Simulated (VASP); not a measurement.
ZnCdTe$_{2}$ (space group R3m, a small ordered cell standing for the zincblende alloy of ZnTe and CdTe): the formation energy from VASP (plane waves, PAW) at several levels of theory. The references are the elements' solids at the same level; no temperature or zero-point terms are added.    Spin-orbit coupling is left out.

| level | formation energy (eV/atom) |
|---|---|
| LDA | -0.362 |
| PBEsol | -0.373 |

The cell of the LDA run:

```
CELL_PARAMETERS angstrom
      2.19166     1.26535     7.18835
     -2.19166     1.26535     7.18835
      0.00000    -2.53071     7.18835
ATOMIC_POSITIONS crystal
  Zn 0.50089 0.50089 0.50089
  Cd 0.99839 0.99839 0.99839
  Te 0.87019 0.87019 0.87019
  Te 0.38052 0.38052 0.38052
```

Only levels that ran to the end are used. Left out are those held back, those with too coarse a band path, GW runs whose mesh misses a band edge, hybrids' fits of cells that aren't cubic and levels without matching references; a question may draw on a part of the rest.
